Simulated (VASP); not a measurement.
Given:

```
V
1.0
   -1.49770     1.49770     1.49397
    1.49770    -1.49770     1.49397
    1.49023     1.49023    -1.49397
V
1
Direct
  0.00000   0.00000   0.00000
```

All values below come from PBE GGA, VASP's PBE PAW potentials (set 64) (plane waves; VASP 6.6.1). Run with 480 eV cut-off, 16×16×16 Γ-centred mesh, first-order Methfessel-Paxton smearing of 0.10 eV, potentials V_sv.

Task: Give the stress tensor in GPa (positive for a compressed cell).

Result: 
```
 1.62  -0.05   0.00
-0.05   1.62   0.00
 0.00   0.00   1.64
```
The pressure is its mean diagonal, 1.62 GPa.

The compound is V in the bcc structure. This cell was strained or had an atom moved on purpose. The run is not spin-polarised, so no magnetic state was tried.
